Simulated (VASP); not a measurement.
These are PBE GGA, VASP's PBE PAW potentials (set 64) (plane waves; VASP) values and carry that method's errors.

The input files of a VASP run:

File KPOINTS:
```
Automatic mesh
0
G
1 1 1
```

INCAR:
```
ALGO  =  Fast
EDIFF  =  1E-5
EDIFFG  =  -0.03
ENCUT  =  400
GGA  =  PE
IBRION  =  2
ISIF  =  2
ISMEAR  =  0
ISPIN  =  2
ISYM  =  0
LASPH  =  .TRUE.
LCHARG  =  .FALSE.
LORBIT  =  10
LREAL  =  Auto
LWAVE  =  .FALSE.
MAGMOM  =  63*0.0476
NELM  =  100
NELMIN  =  4
NSW  =  60
NUPDOWN  =  3
PREC  =  Normal
SIGMA  =  0.05
SYSTEM  =  Na31Cl32
```

File POSCAR:
```
Na31Cl32
1.0
 11.3688618516   0.0000000000   0.0000000000
  0.0000000000  11.3688618516   0.0000000000
  0.0000000000   0.0000000000  11.3688618516
Na Cl
31 32
Cartesian
  5.6844309258   0.0000000000   0.0000000000
  8.5266463887   2.8422154629   0.0000000000
  8.5266463887   0.0000000000   2.8422154629
  0.0000000000   0.0000000000   0.0000000000
  2.8422154629   2.8422154629   0.0000000000
  5.6844309258   5.6844309258   0.0000000000
  8.5266463887   8.5266463887   0.0000000000
  2.8422154629   0.0000000000   2.8422154629
  5.6844309258   2.8422154629   2.8422154629
  8.5266463887   5.6844309258   2.8422154629
  5.6844309258   0.0000000000   5.6844309258
  8.5266463887   2.8422154629   5.6844309258
  8.5266463887   0.0000000000   8.5266463887
  0.0000000000   5.6844309258   0.0000000000
  2.8422154629   8.5266463887   0.0000000000
  0.0000000000   2.8422154629   2.8422154629
  2.8422154629   5.6844309258   2.8422154629
  5.6844309258   8.5266463887   2.8422154629
  0.0000000000   0.0000000000   5.6844309258
  2.8422154629   2.8422154629   5.6844309258
  8.5266463887   8.5266463887   5.6844309258
  2.8422154629   0.0000000000   8.5266463887
  5.6844309258   2.8422154629   8.5266463887
  8.5266463887   5.6844309258   8.5266463887
  0.0000000000   8.5266463887   2.8422154629
  0.0000000000   5.6844309258   5.6844309258
  2.8422154629   8.5266463887   5.6844309258
  0.0000000000   2.8422154629   8.5266463887
  2.8422154629   5.6844309258   8.5266463887
  5.6844309258   8.5266463887   8.5266463887
  0.0000000000   8.5266463887   8.5266463887
  8.5266463887   2.8422154629   2.8422154629
  0.0000000000   5.6844309258   2.8422154629
  0.0000000000   2.8422154629   5.6844309258
  2.8422154629   2.8422154629   2.8422154629
  5.6731075394   5.6678437564   2.8435456197
  8.5266463887   8.5266463887   2.8422154629
  0.0000000000   0.0000000000   2.8422154629
  5.6416840052   2.7950460551   5.6494034624
  8.5313417286   5.7315321205   5.7244720572
  0.0000000000   8.5266463887   5.6844309258
  8.5266463887   2.8422154629   8.5266463887
  0.0000000000   5.6844309258   8.5266463887
  0.0000000000   2.8422154629   0.0000000000
  2.8422154629   8.5266463887   2.8422154629
  5.6844309258   0.0000000000   2.8422154629
  2.8540731858   5.6607836931   5.7020526617
  5.6950949182   8.5458825030   5.6885009783
  8.5266463887   0.0000000000   5.6844309258
  2.8422154629   2.8422154629   8.5266463887
  5.6966638212   5.7316344402   8.5433358779
  8.5266463887   8.5266463887   8.5266463887
  0.0000000000   0.0000000000   8.5266463887
  5.6844309258   2.8422154629   0.0000000000
  8.5266463887   5.6844309258   0.0000000000
  0.0000000000   8.5266463887   0.0000000000
  2.8422154629   0.0000000000   5.6844309258
  2.8422154629   8.5266463887   8.5266463887
  5.6844309258   0.0000000000   8.5266463887
  2.8422154629   5.6844309258   0.0000000000
  5.6844309258   8.5266463887   0.0000000000
  8.5266463887   0.0000000000   0.0000000000
  2.8422154629   0.0000000000   0.0000000000
```

POTCAR, in this order: Na_pv Cl (PBE.64 set). Program: vasp_gam.

Output of the run:

### OSZICAR
```
       N       E                     dE             d eps       ncg     rms          rms(c)
DAV:   1     0.589966056298E+04    0.58997E+04   -0.19771E+05  1188   0.153E+03
DAV:   2     0.826990372920E+03   -0.50727E+04   -0.49294E+04  1220   0.436E+02
DAV:   3    -0.117160324018E+03   -0.94415E+03   -0.92347E+03  1214   0.201E+02
DAV:   4    -0.207881744821E+03   -0.90721E+02   -0.89690E+02  1328   0.551E+01
DAV:   5    -0.210911884915E+03   -0.30301E+01   -0.30154E+01  1352   0.109E+01    0.140E+01
RMM:   6    -0.205613908439E+03    0.52980E+01   -0.99400E+00  1164   0.446E+00    0.916E+00
RMM:   7    -0.205287409537E+03    0.32650E+00   -0.61836E+00  1216   0.318E+00    0.730E+00
RMM:   8    -0.205477709431E+03   -0.19030E+00   -0.15336E+00  1387   0.195E+00    0.494E+00
RMM:   9    -0.205532351996E+03   -0.54643E-01   -0.30294E-01  1124   0.101E+00    0.318E+00
RMM:  10    -0.205545015570E+03   -0.12664E-01   -0.19320E-01  1187   0.694E-01    0.196E+00
RMM:  11    -0.205559371339E+03   -0.14356E-01   -0.90262E-02  1213   0.507E-01    0.111E+00
RMM:  12    -0.205554652255E+03    0.47191E-02   -0.18606E-02  1447   0.261E-01    0.615E-01
RMM:  13    -0.205552732898E+03    0.19194E-02   -0.78462E-03  1321   0.133E-01    0.376E-01
RMM:  14    -0.205552795710E+03   -0.62812E-04   -0.32815E-03  1242   0.845E-02    0.215E-01
RMM:  15    -0.205554425029E+03   -0.16293E-02   -0.44480E-03  1361   0.911E-02    0.190E-01
RMM:  16    -0.205554622754E+03   -0.19772E-03   -0.63883E-04  1136   0.525E-02    0.140E-01
RMM:  17    -0.205554513822E+03    0.10893E-03   -0.24450E-04  1103   0.290E-02    0.761E-02
RMM:  18    -0.205554467124E+03    0.46698E-04   -0.15255E-04  1040   0.187E-02    0.162E-02
RMM:  19    -0.205554473261E+03   -0.61368E-05   -0.23107E-05   819   0.109E-02
   1 F= -.20555447E+03 E0= -.20552566E+03  d E =-.205554E+03  mag=     3.0000
       N       E                     dE             d eps       ncg     rms          rms(c)
DAV:   1    -0.205559962075E+03   -0.54950E-02   -0.13003E+00  1200   0.194E+00    0.364E-01
RMM:   2    -0.205563080783E+03   -0.31187E-02   -0.35363E-02  1359   0.411E-01    0.118E-01
RMM:   3    -0.205563669685E+03   -0.58890E-03   -0.64257E-03  1266   0.184E-01    0.134E-01
RMM:   4    -0.205563729762E+03   -0.60078E-04   -0.12102E-03  1468   0.801E-02    0.101E-01
RMM:   5    -0.205563699191E+03    0.30571E-04   -0.60600E-05   882   0.163E-02    0.892E-02
RMM:   6    -0.205563642873E+03    0.56318E-04   -0.10872E-04   856   0.141E-02    0.645E-02
RMM:   7    -0.205563637461E+03    0.54113E-05   -0.32732E-04  1008   0.185E-02    0.299E-02
RMM:   8    -0.205563635377E+03    0.20844E-05   -0.17568E-05   774   0.932E-03
   2 F= -.20556364E+03 E0= -.20553510E+03  d E =-.916212E-02  mag=     3.0000
       N       E                     dE             d eps       ncg     rms          rms(c)
DAV:   1    -0.205553859646E+03    0.97778E-02   -0.11716E+01  1176   0.576E+00    0.111E+00
RMM:   2    -0.205579709296E+03   -0.25850E-01   -0.29612E-01  1330   0.125E+00    0.299E-01
RMM:   3    -0.205585858707E+03   -0.61494E-02   -0.64820E-02  1329   0.604E-01    0.437E-01
RMM:   4    -0.205586435748E+03   -0.57704E-03   -0.11585E-02  1404   0.252E-01    0.336E-01
RMM:   5    -0.205586185619E+03    0.25013E-03   -0.54133E-04  1241   0.515E-02    0.297E-01
RMM:   6    -0.205585609067E+03    0.57655E-03   -0.14682E-03  1024   0.482E-02    0.192E-01
RMM:   7    -0.205585602208E+03    0.68584E-05   -0.18794E-03  1119   0.495E-02    0.104E-01
RMM:   8    -0.205585623899E+03   -0.21690E-04   -0.18139E-04  1217   0.253E-02    0.672E-02
RMM:   9    -0.205585601285E+03    0.22614E-04   -0.98851E-06   639   0.741E-03    0.648E-02
RMM:  10    -0.205585597607E+03    0.36781E-05   -0.78125E-04  1237   0.270E-02    0.351E-02
RMM:  11    -0.205585566879E+03    0.30727E-04   -0.57053E-05  1004   0.116E-02    0.166E-02
RMM:  12    -0.205585561950E+03    0.49293E-05   -0.28479E-05   706   0.604E-03
   3 F= -.20558556E+03 E0= -.20555788E+03  d E =-.310887E-01  mag=     3.0000
       N       E                     dE             d eps       ncg     rms          rms(c)
DAV:   1    -0.205473481937E+03    0.11208E+00   -0.46955E+01  1128   0.116E+01    0.235E+00
RMM:   2    -0.205578235549E+03   -0.10475E+00   -0.11925E+00  1320   0.256E+00    0.494E-01
RMM:   3    -0.205606191108E+03   -0.27956E-01   -0.29587E-01  1352   0.119E+00    0.889E-01
RMM:   4    -0.205607758638E+03   -0.15675E-02   -0.39422E-02  1376   0.438E-01    0.686E-01
RMM:   5    -0.205606959536E+03    0.79910E-03   -0.24804E-03  1316   0.105E-01    0.617E-01
RMM:   6    -0.205604423871E+03    0.25357E-02   -0.65504E-03  1042   0.947E-02    0.378E-01
RMM:   7    -0.205604573052E+03   -0.14918E-03   -0.85066E-03  1183   0.103E-01    0.182E-01
RMM:   8    -0.205604589179E+03   -0.16127E-04   -0.49804E-04  1262   0.475E-02    0.139E-01
RMM:   9    -0.205604429368E+03    0.15981E-03   -0.13323E-04   944   0.178E-02    0.116E-01
RMM:  10    -0.205604391714E+03    0.37654E-04   -0.20429E-03  1314   0.440E-02    0.420E-02
RMM:  11    -0.205604319039E+03    0.72675E-04   -0.22373E-04  1045   0.193E-02    0.309E-02
RMM:  12    -0.205604319756E+03   -0.71614E-06   -0.40948E-05   928   0.898E-03
   4 F= -.20560432E+03 E0= -.20557848E+03  d E =-.498465E-01  mag=     3.0000
       N       E                     dE             d eps       ncg     rms          rms(c)
DAV:   1    -0.205603873375E+03    0.44566E-03   -0.17259E-01  1208   0.639E-01    0.140E-01
RMM:   2    -0.205604259200E+03   -0.38582E-03   -0.43363E-03  1330   0.141E-01    0.272E-02
RMM:   3    -0.205604346859E+03   -0.87659E-04   -0.93464E-04  1244   0.650E-02    0.481E-02
RMM:   4    -0.205604352688E+03   -0.58290E-05   -0.14738E-04   955   0.256E-02    0.358E-02
RMM:   5    -0.205604349012E+03    0.36761E-05   -0.88665E-06   634   0.801E-03
   5 F= -.20560435E+03 E0= -.20557862E+03  d E =-.498758E-01  mag=     3.0000
       N       E                     dE             d eps       ncg     rms          rms(c)
DAV:   1    -0.205603148616E+03    0.12041E-02   -0.12813E+00  1144   0.194E+00    0.424E-01
RMM:   2    -0.205606463012E+03   -0.33144E-02   -0.37457E-02  1314   0.444E-01    0.819E-02
RMM:   3    -0.205607223771E+03   -0.76076E-03   -0.80833E-03  1331   0.206E-01    0.161E-01
RMM:   4    -0.205607241946E+03   -0.18175E-04   -0.97879E-04  1386   0.770E-02    0.123E-01
RMM:   5    -0.205607208243E+03    0.33703E-04   -0.56282E-05   898   0.169E-02    0.110E-01
RMM:   6    -0.205607120942E+03    0.87301E-04   -0.41437E-04  1048   0.232E-02    0.484E-02
RMM:   7    -0.205607143282E+03   -0.22340E-04   -0.18358E-04  1035   0.176E-02    0.263E-02
RMM:   8    -0.205607138691E+03    0.45903E-05   -0.10103E-05   632   0.782E-03
   6 F= -.20560714E+03 E0= -.20558177E+03  d E =-.278968E-02  mag=     3.0000
       N       E                     dE             d eps       ncg     rms          rms(c)
DAV:   1    -0.205581161841E+03    0.25981E-01   -0.91108E+00  1160   0.520E+00    0.114E+00
RMM:   2    -0.205604881336E+03   -0.23719E-01   -0.26827E-01  1314   0.119E+00    0.215E-01
RMM:   3    -0.205610377445E+03   -0.54961E-02   -0.58547E-02  1339   0.565E-01    0.438E-01
RMM:   4    -0.205610532207E+03   -0.15476E-03   -0.72168E-03  1401   0.212E-01    0.335E-01
RMM:   5    -0.205610305438E+03    0.22677E-03   -0.40849E-04  1244   0.462E-02    0.302E-01
RMM:   6    -0.205609653284E+03    0.65215E-03   -0.26082E-03  1117   0.599E-02    0.146E-01
RMM:   7    -0.205609853968E+03   -0.20068E-03   -0.18524E-03  1127   0.529E-02    0.748E-02
RMM:   8    -0.205609811408E+03    0.42559E-04   -0.77088E-05   971   0.228E-02    0.690E-02
RMM:   9    -0.205609695923E+03    0.11549E-03   -0.32779E-04  1135   0.199E-02    0.304E-02
RMM:  10    -0.205609694388E+03    0.15348E-05   -0.15323E-04  1157   0.161E-02    0.237E-02
RMM:  11    -0.205609692087E+03    0.23013E-05   -0.81521E-06   591   0.605E-03
   7 F= -.20560969E+03 E0= -.20558523E+03  d E =-.534307E-02  mag=     3.0000
```

**OUTCAR**
```
------------------------ aborting loop because EDIFF is reached ----------------------------------------
  FORCE on cell =-STRESS in cart. coord.  units (eV):
  Direction    XX          YY          ZZ          XY          YZ          ZX
  --------------------------------------------------------------------------------------
  Total        3.4598324      3.4829281      3.4644413      0.0148053      0.0122775      0.0054079
  in kB        3.7723734      3.7975554      3.7773987      0.0161427      0.0133866      0.0058964
  external PRESSURE =       3.7824425 kB  Pullay stress =       0.0000000 kB
  volume of cell :     1469.44
      direct lattice vectors                 reciprocal lattice vectors
    11.368861852  0.000000000  0.000000000     0.087959552  0.000000000  0.000000000
     0.000000000 11.368861852  0.000000000     0.000000000  0.087959552  0.000000000
     0.000000000  0.000000000 11.368861852     0.000000000  0.000000000  0.087959552
  FREE ENERGIE OF THE ION-ELECTRON SYSTEM (eV)
  ---------------------------------------------------
  free  energy   TOTEN  =      -205.6096920866 eV

  energy  without entropy=     -205.5607601489  energy(sigma->0) =     -205.58522612

 total charge

# of ion       s       p       d       tot
------------------------------------------
    1        0.045   5.976   0.000   6.022
    2        0.045   5.976   0.000   6.022
    3        0.045   5.976   0.000   6.022
    4        0.045   5.976   0.000   6.021
    5        0.045   5.976   0.000   6.021
    6        0.047   5.979   0.000   6.026
    7        0.045   5.976   0.000   6.021
    8        0.045   5.976   0.000   6.021
    9        0.045   5.976   0.000   6.021
   10        0.045   5.976   0.000   6.021
   11        0.047   5.979   0.000   6.026
   12        0.045   5.976   0.000   6.020
   13        0.045   5.976   0.000   6.021
   14        0.045   5.977   0.000   6.022
   15        0.045   5.976   0.000   6.022
   16        0.045   5.976   0.000   6.021
   17        0.045   5.976   0.000   6.021
   18        0.045   5.976   0.000   6.020
   19        0.045   5.976   0.000   6.022
   20        0.045   5.976   0.000   6.021
   21        0.045   5.976   0.000   6.021
   22        0.045   5.976   0.000   6.022
   23        0.045   5.976   0.000   6.020
   24        0.045   5.976   0.000   6.021
   25        0.045   5.976   0.000   6.022
   26        0.047   5.979   0.000   6.026
   27        0.045   5.976   0.000   6.020
   28        0.045   5.976   0.000   6.022
   29        0.045   5.976   0.000   6.021
   30        0.045   5.976   0.000   6.021
   31        0.045   5.976   0.000   6.021
   32        1.593   3.561   0.000   5.155
   33        1.594   3.556   0.000   5.150
   34        1.594   3.556   0.000   5.150
   35        1.593   3.561   0.000   5.154
   36        1.596   3.538   0.000   5.134
   37        1.593   3.561   0.000   5.155
   38        1.593   3.564   0.000   5.157
   39        1.596   3.538   0.000   5.134
   40        1.596   3.538   0.000   5.134
   41        1.594   3.556   0.000   5.150
   42        1.593   3.562   0.000   5.155
   43        1.594   3.556   0.000   5.150
   44        1.593   3.564   0.000   5.157
   45        1.593   3.562   0.000   5.155
   46        1.594   3.556   0.000   5.150
   47        1.596   3.537   0.000   5.133
   48        1.596   3.538   0.000   5.134
   49        1.594   3.556   0.000   5.150
   50        1.593   3.561   0.000   5.155
   51        1.596   3.538   0.000   5.134
   52        1.593   3.561   0.000   5.155
   53        1.593   3.564   0.000   5.157
   54        1.594   3.556   0.000   5.150
   55        1.594   3.556   0.000   5.150
   56        1.593   3.564   0.000   5.157
   57        1.594   3.556   0.000   5.150
   58        1.593   3.561   0.000   5.155
   59        1.594   3.556   0.000   5.150
   60        1.594   3.556   0.000   5.150
   61        1.594   3.556   0.000   5.150
   62        1.593   3.564   0.000   5.157
   63        1.593   3.564   0.000   5.157
--------------------------------------------------
tot         52.411 299.038   0.000 351.449

 magnetization (x)

# of ion       s       p       d       tot
------------------------------------------
    1        0.005   0.000   0.000   0.005
    2        0.005   0.000   0.000   0.005
    3        0.005   0.000   0.000   0.005
    4        0.005   0.000   0.000   0.006
    5        0.005   0.000   0.000   0.005
    6        0.004   0.001   0.000   0.004
    7        0.005   0.000   0.000   0.005
    8        0.005   0.000   0.000   0.005
    9        0.005   0.000   0.000   0.005
   10        0.005   0.000   0.000   0.005
   11        0.004   0.001   0.000   0.004
   12        0.005   0.000   0.000   0.005
   13        0.005   0.000   0.000   0.005
   14        0.005   0.000   0.000   0.005
   15        0.005   0.000   0.000   0.005
   16        0.005   0.000   0.000   0.005
   17        0.005   0.000   0.000   0.005
   18        0.005   0.000   0.000   0.005
...
```
(Selected blocks of OUTCAR.)

CONTCAR:
```
Na31Cl32
   1.00000000000000
    11.3688618516000002    0.0000000000000000    0.0000000000000000
     0.0000000000000000   11.3688618516000002    0.0000000000000000
     0.0000000000000000    0.0000000000000000   11.3688618516000002
  Na              Cl
    31    32
Direct
     0.4999969033538272    0.0001001745949870    0.9998914242729495
     0.7499217811215747    0.2500315568485326    0.9999938993287187
     0.7499753137612029    0.0001235338441566    0.2500405800550966
     0.0000104905087873    0.9999863300611134    0.9999898663603279
     0.2500346837620845    0.2500018148870456    0.9998583998274225
     0.4999977239594395    0.5000990220204378    0.0003060246032360
     0.7499749407087953    0.7500147163918701    0.0002469451088307
     0.2500190334652517    0.9997426972531590    0.2500144633941920
     0.4998476710487246    0.2528360881583862    0.2528607471807698
     0.7468189510084930    0.5001054674844773    0.2536677566379085
     0.4998847879140089    0.9998346828926280    0.4998874058591773
     0.7463725148560290    0.2535707336095897    0.5000430470570676
     0.7499844671440391    0.0004809407206039    0.7500010333581937
     0.0000148829562862    0.5000067153449657    0.0002087606548369
     0.2500427049974394    0.7499788075584978    0.0001075193119229
     0.9996965878637846    0.2500365762095499    0.2500197313582435
     0.2530671984973373    0.4999277385441654    0.2532932409646391
     0.4999656288059662    0.7466681104955761    0.2532104498451861
     0.9998892756007309    0.0000723996215268    0.5000070030332909
     0.2527780232530816    0.2527086555884523    0.4999928645710749
     0.7470090481452980    0.7473760409282832    0.5001380088684828
     0.2500357340657415    0.0000772474469544    0.7500039453581808
     0.4999304233545534    0.2535668367178355    0.7464430642287930
     0.7469853442368963    0.5003281925850906    0.7473817431183697
     0.0000418613528557    0.7499535981581653    0.2500199185127132
     0.0001188708728286    0.5000748006478817    0.5001811054436999
     0.2533098573616502    0.7466066404059725    0.5000447160959021
     0.9998572082638916    0.2500250210356098    0.7499343503785149
     0.2533803981140605    0.5001094685484584    0.7471464144520885
     0.5000517167783187    0.7473428479811131    0.7469528357803005
     0.0001707607401289    0.7500195805155567    0.7499766372473364
     0.7498396156847283    0.2500091848193252    0.2499501671592134
     0.9999617802063433    0.5000736719784357    0.2498169674304596
     0.9996931821212710    0.2497074247967050    0.5001473155384154
     0.2500503987772462    0.2499222781845795    0.2500665863934062
     0.4999182840300326    0.4997442649005828    0.2432336741784238
     0.7501631360759946    0.7501112795364593    0.2502518605749708
     0.9999072523952289    0.9999274232069885    0.2501964193550630
     0.4995364862481134    0.2425141794592950    0.4996194007072039
     0.7570542650962566    0.5004967621626712    0.5004826107866382
     0.0000263205659849    0.7502580184128366    0.4999934195256580
     0.7500059294331995    0.2501754126592888    0.7500515209474110
     0.0000829762558200    0.4999917078748272    0.7505174559110099
     0.9997795281359722    0.2502446512708111    0.9998635499171413
     0.2499024335595857    0.7498904654650299    0.2498260553751074
     0.5000036792283700    0.9999240362568197    0.2493911449574854
     0.2432608105189047    0.4996039425733241    0.5000561572575659
     0.5002610920181955    0.7570141318557193    0.5002060863871163
     0.7505336737493358    0.0001385193959942    0.4999193189047835
     0.2499014911892095    0.2499579900596298    0.7498452739454241
     0.5001702314382810    0.5004593251046887    0.7572272022548722
     0.7500092939838983    0.7501846860680991    0.7500844831337694
     0.0000355299162010    0.0001439088844032    0.7498966934788941
     0.5000821068218954    0.2496928692907023    0.9997798367018227
     0.7504619901454024    0.4999479527309933    0.0003861332249709
     0.0001065813114326    0.7497187479448897    0.0001221182351349
     0.2493829725347015    0.9998344183325217    0.4999749526781849
     0.2500974688978961    0.7501087617798523    0.7502230920190852
     0.4999216620795133    0.0001999242546975    0.7504872999756760
     0.2494730635130659    0.5001262616813387    0.0003276216165768
     0.4999093324400901    0.7503734425925110    0.0000090239890326
     0.7499156499698414    0.0001787647302606    0.0001072532849259
     0.2500809937848800    0.9998175546350774    0.0000094018870913
```

The supercell is sampled at Γ alone, which is coarse: total energies, pressure and levels can be off, energies of defects by several tenths of an eV.

The cell is a supercell with a defect, built from NaCl (rock salt): a neutral Na vacancy (vac_Na). It leaves one hole, so a moment of 1 μB is expected in the ground state. NUPDOWN = 3 instead forces a high-spin state, with an electron lifted across the gap: the energy and relaxed positions are those of an excited state.
